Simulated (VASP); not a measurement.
A run of VASP 6.6.1 is set up as follows.

INCAR

```
  PREC = Accurate
  ENCUT = 520
  EDIFF = 1E-6
  ISMEAR = -1
  SIGMA = 0.1
  LREAL = False
  LASPH = True
  NELM = 80
  ALGO = Normal
  ISIF = 2
  LWAVE = False
  LCHARG = False
  GGA = PE
  NBANDS = 22
```

KPOINTS

```
Automatic mesh
0
Gamma
  4 4 3
```

Contents of POSCAR:

```
CaGaSiH
1.0
    4.0007000000      0.1052470000     -0.0936350000
   -1.9092030000      3.3692880000      0.0336300000
   -0.1090080000     -0.0177280000      4.7183080000
H Si Ga Ca
1 1 1 1
Direct
    0.7008959314      0.3489026895      0.9201736710
    0.3146533447      0.6495317900      0.4411657340
    0.6600100378      0.3331106849      0.5393112377
    0.0082539038      0.0061246539      1.0055517533
```

Potentials or basis: VASP PAW PBE potentials, release 64 (H, Si, Ga_d, Ca_sv).

Run with:

```bash
$ cat potpaw_PBE.64/H/POTCAR potpaw_PBE.64/Si/POTCAR potpaw_PBE.64/Ga_d/POTCAR potpaw_PBE.64/Ca_sv/POTCAR > POTCAR
$ mpirun -np 1 vasp_std > vasp.out
```

Q: Predict the band gap on the k mesh.

A: 0.24 eV, indirect (least direct gap 1.13 eV).

Q: Predict the pressure.

A: 6.4 GPa.

Q: Predict the largest force.

A: 0.952 eV/Å.

Forces on the atoms (eV/Å):
```
H   -0.229 -0.106  0.023
Si  -0.463  0.691 -0.210
Ga   0.630 -0.503  0.507
Ca   0.062 -0.082 -0.321
```

Caveat: the k mesh is coarse (spacing up to 0.46 Å⁻¹), so the values aren't converged; an odd mesh through Γ misses points on the zone boundary, where band edges often lie.

Timing: the PBE single point behind this (4 atoms in its input) took 57 s (wall time) on one MPI rank of Intel Xeon Platinum 8488C (Sapphire Rapids). The host was shared with other jobs.
